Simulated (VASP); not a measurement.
Method: PBE GGA, VASP's PBE PAW potentials (set 64) (plane waves; VASP 6.6.1).

The input files of a VASP run:

### KPOINTS
```
Automatic mesh
0
Gamma
4 4 2
0 0 0
```

### POSCAR
```
GaN
1
    1.5950000000    -2.7626210000     0.0000000000
    1.5950000000     2.7626210000     0.0000000000
    0.0000000000     0.0000000000     5.1900000000
Ga N
2 2
Direct
  0.6666670000   0.3333330000   0.5000000000
  0.3333330000   0.6666670000   0.0000000000
  0.6666670000   0.3333330000   0.8770000000
  0.3333330000   0.6666670000   0.3770000000
```

INCAR:
```
! general
SYSTEM  = GaN
PREC    = Normal
ENCUT   = 500
LREAL   = F
LASPH   = T   ! aspherical one-centre terms
NBANDS  = 320

! electronic loop
EDIFF   = 1E-8   ! SCF stop (eV)
NELM    = 1   ! most electronic steps
ALGO    = Exact

! smearing
ISMEAR  = 0   ! Gaussian
SIGMA   = 0.01

! functional
GGA     = PE   ! PBE

! output
LWAVE   = T
LCHARG  = F

! other
LOPTICS = T
```

POTCAR, in this order: Ga_d_GW N_GW_new (PBE.64 set). Program: vasp_std. Read from the step before: WAVECAR.

The run wrote:

OSZICAR:
```
       N       E                     dE             d eps       ncg     rms          rms(c)
DIA:   1    -0.242310847942E+02   -0.24231E+02    0.00000E+00     0   0.000E+00
   1 F= -.24231085E+02 E0= -.24231085E+02  d E =0.000000E+00
 imaginary and real dielectric function
```

**OUTCAR**
```


 plasma frequency squared (from intraband transitions) (eV^2)
  --------------------------------------------------------------------------------------
       0.000       0.000       0.000
       0.000       0.000       0.000
       0.000       0.000       0.000

 plasma frequency squared (from interband transitions, int dw w eps(2)(w)) (eV^2)
  --------------------------------------------------------------------------------------
     861.883       0.000       0.000       0.000      -0.000       0.000
       0.000      -0.000     861.883       0.000       0.000       0.000
      -0.000      -0.000       0.000      -0.000     842.531       0.000
```
(Selected blocks of OUTCAR.)

**OUTCAR**
```
 val. band max:        5.7832740108   @ k =   0.0000   0.0000   0.0000

 cond. band min:       7.6854251806   @ k =   0.0000   0.0000   0.0000



 k-point     1 :       0.0000    0.0000    0.0000
  band No.  band energies     occupation
      1     -10.1869      2.00000
      2      -9.2978      2.00000
      3      -7.7236      2.00000
      4      -7.7078      2.00000
      5      -7.7078      2.00000
      6      -7.6475      2.00000
      7      -7.6474      2.00000
      8      -7.4602      2.00000
      9      -7.4602      2.00000
     10      -7.3636      2.00000
     11      -7.3636      2.00000
     12      -6.1019      2.00000
     13      -1.2627      2.00000
     14       4.7467      2.00000
     15       4.7468      2.00000
     16       5.7508      2.00000
     17       5.7832      2.00000
     18       5.7833      2.00000
     19       7.6854      0.00000
     20      10.0020      0.00000
     21      14.9815      0.00000
     22      15.6338      0.00000
     23      15.6339      0.00000
     24      16.4885      0.00000
     25      17.4469      0.00000
     26      17.4470      0.00000
     27      20.3367      0.00000
     28      21.3918      0.00000
     29      21.3918      0.00000
     30      23.6212      0.00000
     31      23.6213      0.00000
     32      23.9178      0.00000
     33      24.0057      0.00000
     34      27.4374      0.00000
     35      29.9244      0.00000
     36      29.9244      0.00000
     37      32.4608      0.00000
     38      33.8182      0.00000
     39      33.8183      0.00000
     40      34.5449      0.00000
     41      34.5450      0.00000
     42      34.8988      0.00000
     43      38.3982      0.00000
     44      38.3983      0.00000
     45      40.2524      0.00000
     46      42.1497      0.00000
     47      42.1498      0.00000
     48      43.9944      0.00000
     49      44.0699      0.00000
     50      44.0699      0.00000
     51      46.9877      0.00000
     52      47.2656      0.00000
...
```

This step makes a single exact diagonalisation, starting from the orbitals of the step before, to get many empty bands. It is not a self-consistent run of its own, so its total energy is only as good as those starting orbitals.

The compound is GaN in the wurtzite structure. The cell was not relaxed at this level. The k-mesh is coarse (spacing up to 0.61 per Å, 2π included), so the numbers may not be converged in it.
